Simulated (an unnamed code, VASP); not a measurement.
## Sr4Zr3TiO12: VASP beside the unnamed code

Aim: how closely do two programs agree when they are given the same cell, functional and k mesh? Of the first pair: The structure shown is frame 67 of the unnamed code's trajectory.

Calculated with the unnamed code; plane waves, with VASP 6.6.1 beside it; LDA.

### 1. The structure

The cell holds 80 atoms: 16 Sr, 4 Ti, 48 O and 12 Zr. Its edges and angles: a = 8.200 Å, b = 8.200 Å, c = 16.075 Å, α = 90.0°, β = 90.0°, γ = 90.0°. As first built, before any earlier steps moved the atoms or strained the cell (in the runner's words): cubic perovskite lattice with in-plane constant 4.1 A; 1 periods of SrTiO3 and 3 of SrZrO3 along [001], 2 x 2 in-plane cells; the two parts stretched along z by 0.9207 and 1.0; every coordinate displaced by a Gaussian of 0.03 A. The structure's axis is c.

### 2. The unnamed code: dynamics, LDA

The unnamed code runs on its default PAW (the set named soft_2) files.

One frame of this run of dynamics is then solved in both programs, so the motion causes no difference.

File input.yaml:

```yaml
crystal:
  lattice:
    - [8.2, 0.0, 0.0]
    - [0.0, 8.2, 0.0]
    - [0.0, 0.0, 16.07487]
  atoms:
    - { symbol: Sr, position: [0.99862, 0.9985, 0.00034] }
    - { symbol: Ti, position: [0.25622, 0.24844, 0.12148] }
    - { symbol: O, position: [0.24853, 0.25331, 0.99918] }
    - { symbol: O, position: [0.00255, 0.25156, 0.11836] }
    - { symbol: O, position: [0.25126, 0.00257, 0.11719] }
    - { symbol: Sr, position: [0.99678, 0.00982, 0.23613] }
    - { symbol: Zr, position: [0.24794, 0.24836, 0.36179] }
    - { symbol: O, position: [0.25246, 0.25274, 0.2377] }
    - { symbol: O, position: [0.99672, 0.25398, 0.36343] }
    - { symbol: O, position: [0.25176, 0.99968, 0.36274] }
    - { symbol: Sr, position: [0.00417, 0.99556, 0.48862] }
    - { symbol: Zr, position: [0.24508, 0.25474, 0.61947] }
    - { symbol: O, position: [0.25792, 0.25191, 0.48978] }
    - { symbol: O, position: [0.99998, 0.25127, 0.61769] }
    - { symbol: O, position: [0.2523, 0.0044, 0.61649] }
    - { symbol: Sr, position: [0.00102, 0.00793, 0.74483] }
    - { symbol: Zr, position: [0.25312, 0.25321, 0.87346] }
    - { symbol: O, position: [0.25125, 0.25112, 0.74775] }
    - { symbol: O, position: [0.99623, 0.24343, 0.87162] }
    - { symbol: O, position: [0.24532, 0.99434, 0.87191] }
    - { symbol: Sr, position: [0.00417, 0.50115, 0.99896] }
    - { symbol: Ti, position: [0.24831, 0.7492, 0.12026] }
    - { symbol: O, position: [0.25404, 0.75248, 0.99992] }
    - { symbol: O, position: [0.99843, 0.7479, 0.11839] }
    - { symbol: O, position: [0.25539, 0.49532, 0.11831] }
    - { symbol: Sr, position: [0.99224, 0.49482, 0.23455] }
    - { symbol: Zr, position: [0.25004, 0.74246, 0.36289] }
    - { symbol: O, position: [0.24821, 0.75174, 0.23407] }
    - { symbol: O, position: [0.00391, 0.74814, 0.35954] }
    - { symbol: O, position: [0.24547, 0.50468, 0.35977] }
    - { symbol: Sr, position: [0.00109, 0.49577, 0.49315] }
    - { symbol: Zr, position: [0.25311, 0.75237, 0.61561] }
    - { symbol: O, position: [0.25051, 0.74556, 0.48883] }
    - { symbol: O, position: [0.00079, 0.74638, 0.61861] }
    - { symbol: O, position: [0.24878, 0.49664, 0.61807] }
    - { symbol: Sr, position: [0.99603, 0.49755, 0.74603] }
    - { symbol: Zr, position: [0.24453, 0.75307, 0.87214] }
    - { symbol: O, position: [0.25597, 0.75103, 0.74568] }
    - { symbol: O, position: [0.99895, 0.74901, 0.87123] }
    - { symbol: O, position: [0.25109, 0.498, 0.87182] }
    - { symbol: Sr, position: [0.49134, 0.00088, 0.99704] }
    - { symbol: Ti, position: [0.75103, 0.25861, 0.11788] }
    - { symbol: O, position: [0.74576, 0.24418, 0.99994] }
    - { symbol: O, position: [0.49967, 0.25342, 0.11526] }
    - { symbol: O, position: [0.75223, 0.99131, 0.1166] }
    - { symbol: Sr, position: [0.50615, 0.99881, 0.23296] }
    - { symbol: Zr, position: [0.74779, 0.24844, 0.36182] }
    - { symbol: O, position: [0.75383, 0.24553, 0.23589] }
    - { symbol: O, position: [0.49445, 0.24848, 0.36171] }
    - { symbol: O, position: [0.74821, 0.00177, 0.35901] }
    - { symbol: Sr, position: [0.49512, 0.99797, 0.48615] }
    - { symbol: Zr, position: [0.75225, 0.24842, 0.61787] }
    - { symbol: O, position: [0.74514, 0.253, 0.48829] }
    - { symbol: O, position: [0.50033, 0.24998, 0.61696] }
    - { symbol: O, position: [0.7441, 0.99596, 0.61732] }
    - { symbol: Sr, position: [0.49702, 0.0009, 0.74501] }
    - { symbol: Zr, position: [0.75081, 0.2572, 0.87253] }
    - { symbol: O, position: [0.75189, 0.25425, 0.74268] }
    - { symbol: O, position: [0.49645, 0.25392, 0.87287] }
    - { symbol: O, position: [0.74894, 0.00143, 0.8723] }
    - { symbol: Sr, position: [0.50258, 0.50422, 0.99969] }
    - { symbol: Ti, position: [0.74718, 0.74543, 0.11749] }
    - { symbol: O, position: [0.75201, 0.7554, 0.00052] }
    - { symbol: O, position: [0.49866, 0.75189, 0.11739] }
    - { symbol: O, position: [0.74635, 0.50294, 0.11426] }
    - { symbol: Sr, position: [0.4953, 0.4984, 0.23499] }
    - { symbol: Zr, position: [0.74917, 0.75265, 0.36232] }
    - { symbol: O, position: [0.74976, 0.75199, 0.23286] }
    - { symbol: O, position: [0.50473, 0.74851, 0.36023] }
    - { symbol: O, position: [0.74704, 0.50292, 0.36455] }
    - { symbol: Sr, position: [0.50204, 0.49728, 0.48959] }
    - { symbol: Zr, position: [0.75499, 0.75354, 0.61821] }
    - { symbol: O, position: [0.75314, 0.75107, 0.48803] }
    - { symbol: O, position: [0.49342, 0.75288, 0.61668] }
    - { symbol: O, position: [0.74744, 0.49931, 0.61882] }
    - { symbol: Sr, position: [0.50032, 0.4979, 0.74611] }
    - { symbol: Zr, position: [0.75071, 0.74924, 0.87076] }
    - { symbol: O, position: [0.74173, 0.75272, 0.7458] }
    - { symbol: O, position: [0.50338, 0.7555, 0.87455] }
    - { symbol: O, position: [0.74666, 0.50349, 0.87311] }
kpoints:
  mp_grid: { grid: [1, 1, 1] }
hamiltonian:
  xc: lda
scf:
  occupations: { method: fixed }
output:
  forces: true
md:
  timestep: 1.0
  n_steps: 200
  ensemble: nvt_nose_hoover
  temperature: 400
  initial_velocities: maxwell_boltzmann
  seed: 7703
```

Started as:

```
> dft run input.yaml --threads 4 --pin off --max-ram 8192MiB --backend cpu --events-out ev --progress --plain --runs-dir out
```

Numbers of over 12 decimals in the logs are rounded to 6 here.

The program printed:

```text
Warning: md: disabling space-group detection — thermal motion breaks the input geometry's symmetry, so no spatial operation reduces the k-mesh or symmetrises the density; time reversal is kept, so that k and −k are solved as one point where they differ and the mesh holds both, and exact exchange and, on two spinor components, a DFT+U term hold to it where the run has them: on two components no moment then forms, and  [...]
Engine: dft, aarch64-unknown-linux-gnu
Pseudopotentials: kind: paw
Pseudopotential: Sr, paw, valence charge 10, recommended cutoff 420 eV (normal), Sr.paw
Pseudopotential: Ti, paw, valence charge 12, recommended cutoff 420 eV (normal), Ti.paw
Pseudopotential: O, paw, valence charge 6, recommended cutoff 420 eV (normal), O.paw
Pseudopotential: Zr, paw, valence charge 12, recommended cutoff 420 eV (normal), Zr.paw
Functional definition: SPW92
  exchange = slater_x
  correlation = pw_c
Crystal: 80 atoms, lattice volume = 1080.874 Å³
Basis set: ecut = 420 eV, 21165 PW (Γ)
Bands: 400, of which v1, the nominal top of the filled ones, is band 320 counted from 1 (319 counted from 0)
Symmetry: 1 space group operations
k-points: 1
Non-local potential: Sr, projectors of the file, l = 0: 3, l = 1: 2, l = 2: 2
Non-local potential: Ti, projectors of the file, l = 0: 3, l = 1: 2, l = 2: 3, l = 3: 1
Non-local potential: O, projectors of the file, l = 0: 2, l = 1: 2, l = 2: 1
Non-local potential: Zr, projectors of the file, l = 0: 3, l = 1: 2, l = 2: 2, l = 3: 2
PAW form: soft (Blöchl's): semilocal exchange-correlation on the pseudo side does not see the compensation charge
PAW frozen core: Sr, regenerated for the run's functional, and the local potential with it (the file was generated under x = pbe(κ = 0.804, μ = 0.219515), c = pbe(β = 0.066725))
PAW frozen core: Ti, regenerated for the run's functional, and the local potential with it (the file was generated under x = pbe(κ = 0.804, μ = 0.219515), c = pbe(β = 0.066725))
PAW frozen core: O, regenerated for the run's functional, and the local potential with it (the file was generated under x = pbe(κ = 0.804, μ = 0.219515), c = pbe(β = 0.066725))
PAW frozen core: Zr, regenerated for the run's functional, and the local potential with it (the file was generated under x = pbe(κ = 0.804, μ = 0.219515), c = pbe(β = 0.066725))
PAW one-centre angular grid: Sr, 110 points (default); XC on 64 Gauss nodes
PAW one-centre angular grid: Ti, 590 points (default); XC on 64 Gauss nodes
PAW one-centre angular grid: O, 110 points (default); XC on 64 Gauss nodes
PAW one-centre angular grid: Zr, 590 points (default); XC on 64 Gauss nodes
Initial density: superposition of atomic densities (neutral atoms: chi_scale 0, normalization atom), corrected by the library's trained network
Initial wavefunctions: pseudopotential atomic-orbital guess
Functional: x = slater, c = lda
SCF iter   1: F=—  HF=-140630.836989 eV  |F-HF|=—  |Δ(HF+E_count)|=         —  Δρ=1.45e-2  dr2=1.95e0  ethr=1.77e-3  ⟨swp⟩=5.0  Hψ=1528  notcnv=0  defer=74
preconditioner: auto → Resta (q_TF=auto, 2.500 Å⁻¹)  ε∞=4.0  [insulator: Δε(μ)=1.611 eV  Ē_g=15.202 eV  n_scr=296 (ndim 8)  ℏωp=26.5 eV  f_vac=0.002  ε∞_Penn≈4.0]
SCF iter   2: F=—  HF=-140630.364310 eV  |F-HF|=—  |Δ(HF+E_count)|=   4.73e-1  Δρ=5.26e-3  dr2=1.77e-1  ethr=3.05e-4  ⟨swp⟩=3.0  Hψ=661  notcnv=0  defer=78
SCF iter   3: F=—  HF=-140630.325327 eV  |F-HF|=—  |Δ(HF+E_count)|=   3.90e-2  Δρ=2.43e-3  dr2=5.09e-2  ethr=2.77e-5  ⟨swp⟩=3.0  Hψ=610  notcnv=0  defer=78
SCF iter   4: F=—  HF=-140630.315950 eV  |F-HF|=—  |Δ(HF+E_count)|=   9.38e-3  Δρ=1.44e-3  dr2=2.39e-2  ethr=7.95e-6  ⟨swp⟩=3.0  Hψ=649  notcnv=0  defer=78
SCF iter   5: F=—  HF=-140630.310606 eV  |F-HF|=—  |Δ(HF+E_count)|=   5.34e-3  Δρ=3.46e-4  dr2=1.44e-3  ethr=3.73e-6  ⟨swp⟩=3.0  Hψ=647  notcnv=0  defer=78
SCF iter   6: F=—  HF=-140630.310334 eV  |F-HF|=—  |Δ(HF+E_count)|=   2.72e-4  Δρ=1.32e-4  dr2=1.53e-4  ethr=2.25e-7  ⟨swp⟩=2.0  Hψ=469  notcnv=0  defer=78
SCF iter   7: F=—  HF=-140630.310512 eV  |F-HF|=—  |Δ(HF+E_count)|=   1.78e-4  Δρ=7.90e-5  dr2=6.61e-5  ethr=2.39e-8  ⟨swp⟩=2.0  Hψ=552  notcnv=0  defer=77
SCF iter   8: F=—  HF=-140630.313663 eV  |F-HF|=—  |Δ(HF+E_count)|=   3.15e-3  Δρ=1.78e-5  dr2=2.96e-6  ethr=1.03e-8  ⟨swp⟩=2.0  Hψ=690  notcnv=0  defer=75
SCF iter   9: F=—  HF=-140630.313664 eV  |F-HF|=—  |Δ(HF+E_count)|=   3.86e-7  Δρ=1.31e-5  dr2=2.02e-6  ethr=4.63e-10  ⟨swp⟩=2.0  Hψ=645  notcnv=0  defer=75
[...]
md step   187: t =   187.00 fs  T =   529.5 K  F+E_penalty+E_count = -140633.60032592 eV  E_kin = 5.406839 eV  conserved = -140626.23060259 eV  (4 SCF iters)
md step   188: t =   188.00 fs  T =   526.5 K  F+E_penalty+E_count = -140633.58163159 eV  E_kin = 5.376208 eV  conserved = -140626.23046639 eV  (2 SCF iters)
md step   189: t =   189.00 fs  T =   522.8 K  F+E_penalty+E_count = -140633.55625300 eV  E_kin = 5.338762 eV  conserved = -140626.23030385 eV  (3 SCF iters)
md step   190: t =   190.00 fs  T =   518.7 K  F+E_penalty+E_count = -140633.52685399 eV  E_kin = 5.297180 eV  conserved = -140626.23012456 eV  (9 SCF iters)
md step   191: t =   191.00 fs  T =   514.6 K  F+E_penalty+E_count = -140633.49636224 eV  E_kin = 5.254400 eV  conserved = -140626.22994099 eV  (4 SCF iters)
md step   192: t =   192.00 fs  T =   510.5 K  F+E_penalty+E_count = -140633.46776854 eV  E_kin = 5.213410 eV  conserved = -140626.22976804 eV  (3 SCF iters)
md step   193: t =   193.00 fs  T =   507.0 K  F+E_penalty+E_count = -140633.44388783 eV  E_kin = 5.177015 eV  conserved = -140626.22962212 eV  (3 SCF iters)
md step   194: t =   194.00 fs  T =   504.1 K  F+E_penalty+E_count = -140633.42710588 eV  E_kin = 5.147583 eV  conserved = -140626.22951893 eV  (3 SCF iters)
md step   195: t =   195.00 fs  T =   502.1 K  F+E_penalty+E_count = -140633.41914539 eV  E_kin = 5.126816 eV  conserved = -140626.22947028 eV  (3 SCF iters)
md step   196: t =   196.00 fs  T =   501.0 K  F+E_penalty+E_count = -140633.42088382 eV  E_kin = 5.115571 eV  conserved = -140626.22948144 eV  (3 SCF iters)
md step   197: t =   197.00 fs  T =   500.8 K  F+E_penalty+E_count = -140633.43224834 eV  E_kin = 5.113753 eV  conserved = -140626.22955409 eV  (3 SCF iters)
md step   198: t =   198.00 fs  T =   501.4 K  F+E_penalty+E_count = -140633.45220166 eV  E_kin = 5.120308 eV  conserved = -140626.22968480 eV  (3 SCF iters)
md step   199: t =   199.00 fs  T =   502.7 K  F+E_penalty+E_count = -140633.47882193 eV  E_kin = 5.133302 eV  conserved = -140626.22986408 eV  (2 SCF iters)
[...]
md step   200: t =   200.00 fs  T =   504.3 K  F+E_penalty+E_count = -140633.50946757 eV  E_kin = 5.150093 eV  conserved = -140626.23007610 eV  (9 SCF iters)
SCF converged after 9 iterations
Free energy (F): -140633.509468 eV
Harris-Foulkes:  -140633.509468 eV  (|F-HF|=8.76e-9)
Internal energy: -140633.509468 eV  (E = F + TS)
E sigma→0 (E₀):  -140633.509468 eV
Fermi energy:    8.890985 eV
--- Per-component energies (eV) ---
  E_band       = -2990.254485
  E_kinetic    = 17450.244385
  E_local      = -37237.472826  (includes V_loc(G=0)·N_el)
  E_nonlocal   = 6673.634949
  E_hartree    = 12070.151139
  E_xc         = -8591.050740
  E_vxc        = -9907.339988  (∫ρ·V_xc dr)
  E_paw        = -86773.887698  (= ΣΔE_a)
  E_vpaw       = -4109.744236  (= ΣTr[D̂ρ^β])
  E_aug_tail   = 0.120429  (compensation charges beyond the density's cutoff)
  E_ewald      = -44240.356117
  E_core_change = 15.107010  (= ΣΔE_core)
  E_smearing   = -0.000000  (= −TS)
  E_closure    = 0.000000  (closes the sum)
  Σ components = -140633.509468   (vs F -140633.509468, Δ=0.00e0)
--- Forces (eV/Å), atoms counted from 1 ---
  atom   1  Sr    -0.01552121    -0.51459097     1.00955727
  atom   2  Ti     1.68817603    -0.61757335    -1.16763170
  atom   3  O     -0.12947557    -0.83010931    -0.69574823
  atom   4  O      0.85632952    -0.39065076    -0.48310884
  atom   5  O     -1.11691107    -0.01092440     0.58492262
  atom   6  Sr     0.07871462     0.12897038     0.23411069
  atom   7  Zr    -0.32191041    -1.75059823    -0.40221737
  atom   8  O      0.24199199     0.05606340     0.21366333
  atom   9  O      1.22774196    -0.04425282     0.48233716
  atom  10  O     -0.02282336     0.79554839    -0.73365046
  atom  11  Sr     0.00907453     0.18416416     0.52600070
  atom  12  Zr     0.01014469    -0.26453831     0.20899282
  atom  13  O      0.18737313     0.00746884    -0.95455420
  atom  14  O      0.25194426     0.42878976    -0.03255844
  atom  15  O     -0.44857383     0.08132739     0.43780821
  atom  16  Sr    -0.18850064     0.10724556     0.09010011
  atom  17  Zr    -0.40568170     0.93946895    -0.02179882
  atom  18  O     -0.20027197     0.33804315    -0.24205922
  atom  19  O      0.48324129     0.06512175    -0.05409178
  atom  20  O      0.51823118     0.23656898    -1.37601093
  atom  21  Sr     0.39795996     0.40272425     0.17602617
  atom  22  Ti     1.15916540    -0.03708011     1.33679680
  atom  23  O      0.29188759    -0.47645466    -2.33575851
  atom  24  O     -1.31117725    -0.04432298     1.15102997
[...]
atom  73  O     -0.31574409     0.33609282    -0.37378885
  atom  74  O     -0.21522545    -0.23400206    -0.00480705
  atom  75  O     -0.00304984    -0.16627935     0.06926280
  atom  76  Sr     0.32617180     0.36233457     0.56502460
  atom  77  Zr    -0.82583191    -0.50385471     0.34252446
  atom  78  O     -0.18364602     0.13321834     0.69746299
  atom  79  O     -1.64155625     1.03294760    -0.21303673
  atom  80  O      0.61918057     0.06688741    -0.11018162
  max |Σ_I F_I| component: 6.20e-5 eV/Å
--- MD trajectory: 200 steps, t = 0.0 → 200.0 fs ---
  final state: T = 504.3 K   F+E_penalty+E_count = -140633.50946757 eV   E_kin = 5.150093 eV
  conserved energy: peak-to-peak 4.171e-3 eV (5.214e-5 eV/atom) over 200.0 fs
```

Elapsed: 18 min, on 4 threads of Arm Neoverse V2, shared host.

(Part 1 of 3 ends here.)

[Lines on the potential files, build, host, timing and source positions are cut from VASP's logs without a mark.]

[Logs are printed without paths, hosts, clocks, repeated set-up lines and the standing remarks that a program may print on its own settings, such as how far it seeks lower states.]

[Hosts, paths, dates, database ids (printed as entryN), source tags and the programs' standing remarks are cut or masked in the printed files.]

[VASP runs that did not converge can be left out without a line of their own.]
